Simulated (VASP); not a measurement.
# LaTiO3 (P1) in VASP: a series of runs

Runs on LaTiO3. Level: PBE. Tasks: single point.

Everything below comes from runs of VASP 6.6.1. Logs are shortened: lines on timing, memory, paths and dates and some standing lists are left out, and cuts for length are marked.

### 1 The cell of the first run

The typed cell holds 20 atoms: a = 5.634 Å, b = 5.616 Å, c = 7.915 Å, α = 90.00°, β = 90.00°, γ = 90.00°.

### 2 Single point, PBE, collinear spin

Input file INCAR:

```
PREC = Accurate
ENCUT = 600
EDIFF = 1E-6
ISMEAR = -1
SIGMA = 0.1
LREAL = F
LASPH = T
NELM = 200
ALGO = Normal
ISIF = 2
LWAVE = F
LCHARG = F
ISPIN = 2
MAGMOM = 0 0 0 0 0 0 0 0 0 0 0 0 0 0 0 0 1 -1 1 -1
LORBIT = 11
LMAXMIX = 6
GGA = PE
NBANDS = 102
GGA_COMPAT = F
```

Input file KPOINTS:

```
Automatic mesh
0
Gamma
  1 1 1
```

Input file POSCAR:

```
LaTiO3
1.0
    5.6336000000      0.0000000000      0.0000000000
    0.0000000000      5.6156000000      0.0000000000
    0.0000000000      0.0000000000      7.9145000000
La O Ti
4 12 4
Direct
    0.0043891600      0.9466898600      0.7519832400
    0.4918765100      0.4553276100      0.2457538800
    0.5093758900      0.5542798300      0.7537446300
    0.9925743800      0.0480632100      0.2460251700
    0.0872530500      0.4934191700      0.2485201600
    0.2154879300      0.2038102800      0.5399798200
    0.2118576100      0.2124083500      0.9601503600
    0.2931226000      0.7054434800      0.5453094100
    0.2958661200      0.7115330300      0.9578696800
    0.4239167600      0.9949850200      0.7523641700
    0.5854762100      0.0066211300      0.2485460400
    0.7148117100      0.2944867000      0.0388329800
    0.7055632200      0.2946652900      0.4591304800
    0.7955322300      0.7982328700      0.0460739600
    0.7837895700      0.7926496600      0.4587132200
    0.9116572300      0.5130331000      0.7477109000
    0.9959576900      0.5006423900      0.0040278600
    0.0005029100      0.4933504700      0.4975040100
    0.5024808200      0.9931863300      0.0050233300
    0.5065567000      0.9951960600      0.5030304800
```

Potentials or basis: VASP PAW PBE potentials, release 64 (La, O, Ti_sv).

Started as:

```console
cat potpaw_PBE.64/La/POTCAR potpaw_PBE.64/O/POTCAR potpaw_PBE.64/Ti_sv/POTCAR > POTCAR
mpirun -np 1 vasp_gam > vasp.out
```

OUTCAR:

```text
PREC = Accurate
   ENCUT = 600
   EDIFF = 1E-6
   ISMEAR = -1
   LREAL = F
   LASPH = T
   NELM = 200
   ISIF = 2
   ISPIN = 2
   LORBIT = 11
   GGA = PE

 ion  position               nearest neighbor table
   1  0.004  0.947  0.752-  10 2.38  16 2.49   7 2.51   6 2.51   9 2.66   8 2.68  14 2.74  15 2.77
                            17 3.20  18 3.25   3 3.55   3 3.60
   2  0.492  0.455  0.246-  12 2.25  13 2.26   5 2.29  11 2.57  19 3.22  20 3.29   4 3.63   4 3.63

   3  0.509  0.554  0.754-   9 2.20   8 2.22  16 2.28  10 2.52  19 3.17  20 3.17   1 3.55   1 3.60

   4  0.993  0.048  0.246-  11 2.31  14 2.39  15 2.50   5 2.56  12 2.66  13 2.72   7 2.74   6 2.78
                            17 3.18  18 3.20   2 3.63   2 3.63
   5  0.087  0.493  0.249-  17 2.00  18 2.03   2 2.29   4 2.56
   6  0.215  0.204  0.540-  20 2.04  18 2.06   1 2.51   4 2.78
   7  0.212  0.212  0.960-  17 2.05  19 2.08   1 2.51   4 2.74
   8  0.293  0.705  0.545-  20 2.05  18 2.07   3 2.22   1 2.68
   9  0.296  0.712  0.958-  19 2.00  17 2.10   3 2.20   1 2.66
  10  0.424  0.995  0.752-  20 2.03  19 2.05   1 2.38   3 2.52
  11  0.585  0.007  0.249-  19 1.98  20 2.06   4 2.31   2 2.57
  12  0.715  0.294  0.039-  17 1.98  19 2.09   2 2.25   4 2.66
  13  0.706  0.295  0.459-  18 2.02  20 2.05   2 2.26   4 2.72
  14  0.796  0.798  0.046-  19 2.01  17 2.04   4 2.39   1 2.74
  15  0.784  0.793  0.459-  20 1.96  18 2.10   4 2.50   1 2.77
  16  0.912  0.513  0.748-  18 2.05  17 2.08   3 2.28   1 2.49
  17  0.996  0.501  0.004-  12 1.98   5 2.00  14 2.04   7 2.05  16 2.08   9 2.10   4 3.18   1 3.20

  18  0.001  0.493  0.498-  13 2.02   5 2.03  16 2.05   6 2.06   8 2.07  15 2.10   4 3.20   1 3.25

  19  0.502  0.993  0.005-  11 1.98   9 2.00  14 2.01  10 2.05   7 2.08  12 2.09   3 3.17   2 3.22

  20  0.507  0.995  0.503-  15 1.96  10 2.03   6 2.04   8 2.05  13 2.05  11 2.06   3 3.17   2 3.29

  LATTYP: Found a simple orthorhombic cell.
 ALAT       =     5.6156000000
 B/A-ratio  =     1.0032053565
 C/A-ratio  =     1.4093774485

  Lattice vectors:

 A1 = (   0.0000000000,  -5.6156000000,   0.0000000000)
 A2 = (   5.6336000000,   0.0000000000,   0.0000000000)
 A3 = (   0.0000000000,   0.0000000000,   7.9145000000)

Analysis of symmetry for initial positions (statically):
=====================================================================
 Subroutine PRICEL returns:
 Original cell was already a primitive cell.

 Routine SETGRP: Setting up the symmetry group for a
 simple orthorhombic supercell.

 Subroutine GETGRP returns: Found  1 space group operations
 (whereof  1 operations were pure point group operations)
 out of a pool of  8 trial point group operations.

The static configuration has the point symmetry C_1 .

Analysis of symmetry for dynamics (positions and initial velocities):
=====================================================================
 Subroutine PRICEL returns:
 Original cell was already a primitive cell.

 Routine SETGRP: Setting up the symmetry group for a
 simple orthorhombic supercell.

 Subroutine GETGRP returns: Found  1 space group operations
 (whereof  1 operations were pure point group operations)
 out of a pool of  8 trial point group operations.

The dynamic configuration has the point symmetry C_1 .

Analysis of structural, dynamic, and magnetic symmetry:
=====================================================================
 Subroutine PRICEL returns:
 Original cell was already a primitive cell.

 Routine SETGRP: Setting up the symmetry group for a
 simple orthorhombic supercell.

 Subroutine GETGRP returns: Found  1 space group operations
 (whereof  1 operations were pure point group operations)
 out of a pool of  8 trial point group operations.

The overall configuration has the point symmetry C_1 .

 Subroutine INISYM returns: Found  1 space group operations
 (whereof  1 operations are pure point group operations),
 and found     1 'primitive' translations

----------------------------------------------------------------------------------------

                                     Primitive cell

  volume of cell :     250.3835

  direct lattice vectors                    reciprocal lattice vectors
     5.633600000  0.000000000  0.000000000     0.177506390  0.000000000  0.000000000
     0.000000000  5.615600000  0.000000000     0.000000000  0.178075361  0.000000000
     0.000000000  0.000000000  7.914500000     0.000000000  0.000000000  0.126350370
[... 90 lines left out ...]
   ISPIN  =      2    spin polarized calculation?
   LNONCOLLINEAR =      F non collinear calculations
   LSORBIT =      F    spin-orbit coupling
   LASPH  =      T    aspherical Exc in radial PAW
   ENCUT  =  600.0 eV  44.10 Ry    6.64 a.u.  11.25 11.22 15.81*2*pi/ulx,y,z
   NELM   =    200;   NELMIN=  2; NELMDL= -5     # of ELM steps
   EDIFF  = 0.1E-05   stopping-criterion for ELM
   LREAL  =      F    real-space projection
   EDIFFG = 0.1E-04   stopping-criterion for IOM
   NSW    =      0    number of steps for IOM
   IBRION =     -1    ionic relax: 0-MD 1-quasi-New 2-CG
   NFREE  =      0    steps in history (QN), initial steepest desc. (CG)
   ISIF   =      2    stress and relaxation
   ISYM   =      2    0-nonsym 1-usesym 2-fastsym
   POTIM  = 0.5000    time-step for ionic-motion
   TEBEG  =    0.0;   TEEND  =   0.0 temperature during run
   PSTRESS=    0.0 pullay stress
   NELECT =     164.0000    total number of electrons
   NUPDOWN=      -1.0000    fix difference up-down
   EMIN   =  10.00;   EMAX   =-10.00  energy-range for DOS
   EFERMI =   0.00;   METHOD = LEGACY
   ISMEAR =    -1;   SIGMA  =   0.10  broadening in eV -4-tet -1-fermi 0-gaus
   EFERMI_NEDOS =   21; number of points for ismear=-14 and -15
   IALGO  =     38    algorithm
   IMIX   =      4    mixing-type and parameters
     AMIX     =   0.40;   BMIX     =  1.00
     AMIX_MAG =   1.60;   BMIX_MAG =  1.00
  volume/ion in A,a.u.               =      12.52        84.48
  Fermi-wavevector in a.u.,A,eV,Ry     =   1.421742  2.686703 27.502154  2.021351
  Thomas-Fermi vector in A             =   2.542520
   LORBIT       =     11    0 simple, 1 ext, 2 COOP (PROOUT), +10 PAW based schemes
   GGA     = PE    functional components
   LHFCALC =     F    Hartree Fock is set to
   AEXX    =    0.0000 exact exchange contribution
   IVDW    =     0    specifies the selected vdW correction
   LEPSILON=     F    determine dielectric tensor
   LRPA    =     F    only Hartree local field effects (RPA)
 spin polarized calculation
  energy-cutoff  :      600.00
  volume of cell :      250.38
 maximum number of plane-waves:      4212
 NGX is ok and might be reduce to    48
   NGX = 23   NGY = 23   NGZ = 31

 number of electron     164.0000000 magnetization       0.0000000

 number of electron     163.9999988 magnetization      -0.6240376

 Free energy of the ion-electron system (eV)
  ---------------------------------------------------
  ext. energy  EPLUGINS =         0.00000000
  ---------------------------------------------------
  free energy    TOTEN  =      -164.98280728 eV

  energy without entropy =     -164.71488600  energy(sigma->0) =     -164.84884664

 E-fermi :   9.5107     XC(G=0): -11.3889

 val. band max:        9.5086802077   @ k =   0.0000   0.0000   0.0000
 cond. band min:       9.6725556781   @ k =   0.0000   0.0000   0.0000
 fundamental gap:      0.1638754704
 Fermi energy:         9.5106777156

 spin component 1

 k-point     1 :       0.0000    0.0000    0.0000
  band No.  band energies     occupation
      1     -48.6389      1.00000
      2     -48.4942      1.00000
      3     -48.0831      1.00000
      4     -47.8693      1.00000
      5     -25.0332      1.00000
      6     -24.9526      1.00000
[... 86 lines left out ...]
     93      11.4859      0.00000
     94      11.5240      0.00000
 Fermi energy:         9.5106777156

 spin component 2

 k-point     1 :       0.0000    0.0000    0.0000
  band No.  band energies     occupation
      1     -48.7040      1.00000
      2     -48.5249      1.00000
      3     -48.4000      1.00000
      4     -47.9690      1.00000
      5     -25.0602      1.00000
      6     -25.0115      1.00000
[... 86 lines left out ...]
     93      11.3370      0.00000
     94      11.4736      0.00000
 [bands above 94 left out]

------------------------ aborting loop because EDIFF is reached ----------------------------------------

  FORCE on cell =-STRESS in cart. coord.  units (eV):
  Direction    XX          YY          ZZ          XY          YZ          ZX
  --------------------------------------------------------------------------------------
  -------------------------------------------------------------------------------------
  Total       25.3024760     25.0521915      4.1511781     -3.7721572      0.1081370     -0.4351208
  in kB      161.9078653    160.3063214     26.5629491    -24.1376344      0.6919574     -2.7842921
  external PRESSURE =     116.2590453 kB  Pullay stress =       0.0000000 kB

 VOLUME and BASIS-vectors are now :
 -----------------------------------------------------------------------------
  energy-cutoff  :      600.00
  volume of cell :      250.38
      direct lattice vectors                 reciprocal lattice vectors
     5.633600000  0.000000000  0.000000000     0.177506390  0.000000000  0.000000000
     0.000000000  5.615600000  0.000000000     0.000000000  0.178075361  0.000000000
     0.000000000  0.000000000  7.914500000     0.000000000  0.000000000  0.126350370

 POSITION                                       TOTAL-FORCE (eV/Angst)
 -----------------------------------------------------------------------------------
      0.02473      5.31623      5.95157         1.938817      0.953456     -0.274705
      2.77104      2.55694      1.94502        -0.019320      1.507587      0.458035
      2.86962      3.11261      5.96551         0.113430     -2.626186     -0.525477
      5.59177      0.26990      1.94717        -1.145338     -0.574995      0.332688
      0.49155      2.77084      1.96691        -0.335531     -0.224858      0.067307
      1.21397      1.14452      4.27367        -1.432942      0.967877     -1.719212
[... 12 lines left out ...]
      2.83078      5.57734      0.03976        -0.379975      0.561298     -0.260835
      2.85374      5.58862      3.98123        -0.430462      0.303306      0.076174
 -----------------------------------------------------------------------------------
    total drift:                               -0.000185     -0.000113     -0.000952

  FREE ENERGIE OF THE ION-ELECTRON SYSTEM (eV)
  ---------------------------------------------------
  free  energy   TOTEN  =      -164.9828072802 eV

  energy  without entropy=     -164.7148859968  energy(sigma->0) =     -164.84884664

 total charge

# of ion       s       p       d       f       tot
--------------------------------------------------
    1        1.997   5.710   0.574   0.272   8.554
    2        2.008   5.708   0.678   0.316   8.712
    3        2.013   5.710   0.731   0.338   8.792
    4        2.000   5.710   0.606   0.287   8.603
    5        1.552   3.540   0.000   0.000   5.092
    6        1.553   3.466   0.000   0.000   5.019
[... 12 lines left out ...]
   19        2.188   6.237   1.861   0.000  10.285
   20        2.188   6.239   1.839   0.000  10.266
--------------------------------------------------
tot         35.414  89.870   9.929   1.214 136.428

 magnetization (x)

# of ion       s       p       d       f       tot
--------------------------------------------------
    1       -0.000  -0.000  -0.012  -0.006  -0.018
    2       -0.000   0.000  -0.004   0.001  -0.003
    3       -0.000   0.000  -0.008  -0.002  -0.009
    4        0.000  -0.000  -0.005  -0.004  -0.009
    5        0.000   0.009   0.000   0.000   0.009
    6        0.001   0.029   0.000   0.000   0.030
[... 12 lines left out ...]
   19        0.008   0.006   0.528   0.000   0.541
   20       -0.012  -0.007  -0.652   0.000  -0.671
--------------------------------------------------
tot         -0.004   0.052  -0.529  -0.010  -0.491
```

It took 4.7 min on 1 thread of Intel Xeon 8481C, shared host; peak memory 0.51 GiB.

What came out:

| Item | Value |
| --- | --- |
| Free energy | -164.9828 eV |
| Pressure | 11.6 GPa |
| Largest force | 4.246 eV/Å |
| Net moment | -0.62 μB per cell |
| Site moments | La -0.02, -0.00, -0.01 (each value once); O +0.01, +0.03, -0.02, +0.02, -0.01, +0.00 (each value once); Ti +0.24, -0.62, +0.54, -0.67 μB |
| Valence electrons inside the program's atomic spheres | La 8.55, 8.71, 8.79, 8.60; O 5.09, 5.02, 5.01, 5.07, 5.08, 5.10, 5.04, 5.03 (each value once); Ti 10.25, 10.21, 10.29, 10.27 |

Forces in eV/Å, atoms in the order of the input:
```
La   1.939  0.953 -0.275
La  -0.019  1.508  0.458
La   0.113 -2.626 -0.525
La  -1.145 -0.575  0.333
O   -0.336 -0.225  0.067
O   -1.433  0.968 -1.719
O   -0.876  0.741  1.726
O   -1.017 -0.570 -1.399
O   -1.226 -0.631  1.778
O    4.117  0.298 -0.162
O   -4.243  0.132 -0.067
O    0.662  0.784 -1.001
O    0.858  0.719  1.002
O    1.075 -1.315 -1.944
O    1.362 -1.033  1.666
O    0.512  0.272  0.315
Ti   0.357 -0.361 -0.481
Ti   0.111  0.097  0.414
Ti  -0.380  0.561 -0.261
Ti  -0.430  0.303  0.076
```

Caveat: the k points lie up to 1.12 Å⁻¹ apart, too coarse for converged energies, forces and pressures; spin-orbit coupling is left out, which moves the levels of the heavy elements; forces of over 1 eV/Å act on the atoms, so gaps and moduli don't describe the material at rest.

### 3 Single point, PBE, collinear spin

Input file INCAR:

```
SYSTEM = LaTiO3
PREC = Accurate
ENCUT = 600
EDIFF = 1E-6
ISMEAR = -1
SIGMA = 0.1
LREAL = .False.
LASPH = .True.
NELM = 200
ALGO = Normal
ISIF = 2
LWAVE = .False.
LCHARG = .True.
ISPIN = 2
MAGMOM = 0 0 0 0 0 0 0 0 0 0 0 0 0 0 0 0 1 -1 1 -1
LORBIT = 11
LMAXMIX = 6
GGA = PE
LELF = .True.
LVHAR = .True.
NBANDS = 102
GGA_COMPAT = .False.
```

Input file KPOINTS:

```
Automatic mesh
0
Gamma
  1 1 1
  0 0 0
```

POSCAR is that of step 2.

Potentials or basis: VASP PAW PBE potentials, release 64 (La, O, Ti_sv).

Started as:

```console
cat potpaw_PBE.64/La/POTCAR potpaw_PBE.64/O/POTCAR potpaw_PBE.64/Ti_sv/POTCAR > POTCAR
mpirun -np 1 vasp_gam > vasp.out
```

OUTCAR:

```text
SYSTEM = LaTiO3
   PREC = Accurate
   ENCUT = 600
   EDIFF = 1E-6
   ISMEAR = -1
   LREAL = .False.
   LASPH = .True.
   NELM = 200
   ISIF = 2
   ISPIN = 2
   LORBIT = 11
   GGA = PE

 ion  position               nearest neighbor table
   1  0.004  0.947  0.752-  10 2.38  16 2.49   7 2.51   6 2.51   9 2.66   8 2.68  14 2.74  15 2.77
                            17 3.20  18 3.25   3 3.55   3 3.60
   2  0.492  0.455  0.246-  12 2.25  13 2.26   5 2.29  11 2.57  19 3.22  20 3.29   4 3.63   4 3.63

   3  0.509  0.554  0.754-   9 2.20   8 2.22  16 2.28  10 2.52  19 3.17  20 3.17   1 3.55   1 3.60

   4  0.993  0.048  0.246-  11 2.31  14 2.39  15 2.50   5 2.56  12 2.66  13 2.72   7 2.74   6 2.78
[... 480 lines left out ...]
      2.83078      5.57734      0.03976        -0.379975      0.561298     -0.260835
      2.85374      5.58862      3.98123        -0.430462      0.303306      0.076174
 -----------------------------------------------------------------------------------
    total drift:                               -0.000185     -0.000113     -0.000952

  FREE ENERGIE OF THE ION-ELECTRON SYSTEM (eV)
  ---------------------------------------------------
  free  energy   TOTEN  =      -164.9828072802 eV

  energy  without entropy=     -164.7148859968  energy(sigma->0) =     -164.84884664

 total charge

# of ion       s       p       d       f       tot
--------------------------------------------------
    1        1.997   5.710   0.574   0.272   8.554
    2        2.008   5.708   0.678   0.316   8.712
    3        2.013   5.710   0.731   0.338   8.792
    4        2.000   5.710   0.606   0.287   8.603
    5        1.552   3.540   0.000   0.000   5.092
    6        1.553   3.466   0.000   0.000   5.019
[... 12 lines left out ...]
   19        2.188   6.237   1.861   0.000  10.285
   20        2.188   6.239   1.839   0.000  10.266
--------------------------------------------------
tot         35.414  89.870   9.929   1.214 136.428

 magnetization (x)

# of ion       s       p       d       f       tot
--------------------------------------------------
    1       -0.000  -0.000  -0.012  -0.006  -0.018
    2       -0.000   0.000  -0.004   0.001  -0.003
    3       -0.000   0.000  -0.008  -0.002  -0.009
    4        0.000  -0.000  -0.005  -0.004  -0.009
    5        0.000   0.009   0.000   0.000   0.009
    6        0.001   0.029   0.000   0.000   0.030
[... 12 lines left out ...]
   19        0.008   0.006   0.528   0.000   0.541
   20       -0.012  -0.007  -0.652   0.000  -0.671
--------------------------------------------------
tot         -0.004   0.052  -0.529  -0.010  -0.491
```

OSZICAR:

```text
N       E                     dE             d eps       ncg     rms          rms(c)
DAV:   1     0.321324052223E+04    0.32132E+04   -0.87324E+04   540   0.307E+03
[... 21 lines left out ...]
DAV:  23    -0.164982779399E+03   -0.96848E-05   -0.55791E-05   640   0.228E-02    0.141E-02
DAV:  24    -0.164982789439E+03   -0.10040E-04   -0.88049E-05   680   0.266E-02    0.950E-03
DAV:  25    -0.164982797630E+03   -0.81905E-05   -0.78672E-05   672   0.243E-02    0.754E-03
DAV:  26    -0.164982803234E+03   -0.56042E-05   -0.80049E-05   656   0.239E-02    0.525E-03
DAV:  27    -0.164982806043E+03   -0.28093E-05   -0.73022E-05   640   0.235E-02    0.247E-03
DAV:  28    -0.164982807164E+03   -0.11204E-05   -0.26150E-05   640   0.171E-02    0.241E-03
DAV:  29    -0.164982807280E+03   -0.11657E-06   -0.19902E-06   344   0.882E-03
   1 F= -.16498281E+03 E0= -.16484885E+03  d E =-.267921E+00  mag=    -0.6228
```

Wall time 4.5 min (1 thread of Intel Xeon 8481C, shared host); peak memory 0.51 GiB.

Results:

```yaml
Free_energy: -164.9828 eV
Pressure: 11.6 GPa
Largest_force: 4.246 eV/Å
Net_moment: -0.62 μB per cell
Site_moments: La -0.02, -0.00, -0.01 (each value once); O +0.01, +0.03, -0.02, +0.02, -0.01, +0.00 (each value once); Ti +0.24, -0.62, +0.54, -0.67 μB
Valence_electrons_inside_the_program's_atomic_spheres: La 8.55, 8.71, 8.79, 8.60; O 5.09, 5.02, 5.01, 5.07, 5.08, 5.10, 5.04, 5.03 (each value once); Ti 10.25, 10.21, 10.29, 10.27
```

Forces on the atoms (eV/Å):
```
La   1.939  0.953 -0.275
La  -0.019  1.508  0.458
La   0.113 -2.626 -0.525
La  -1.145 -0.575  0.333
O   -0.336 -0.225  0.067
O   -1.433  0.968 -1.719
O   -0.876  0.741  1.726
O   -1.017 -0.570 -1.399
O   -1.226 -0.631  1.778
O    4.117  0.298 -0.162
O   -4.243  0.132 -0.067
O    0.662  0.784 -1.001
O    0.858  0.719  1.002
O    1.075 -1.315 -1.944
O    1.362 -1.033  1.666
O    0.512  0.272  0.315
Ti   0.357 -0.361 -0.481
Ti   0.111  0.097  0.414
Ti  -0.380  0.561 -0.261
Ti  -0.430  0.303  0.076
```

Caveat: the k points lie up to 1.12 Å⁻¹ apart, too coarse for converged energies, forces and pressures; spin-orbit coupling is left out, which moves the levels of the heavy elements; forces of over 1 eV/Å act on the atoms, so gaps and moduli don't describe the material at rest.
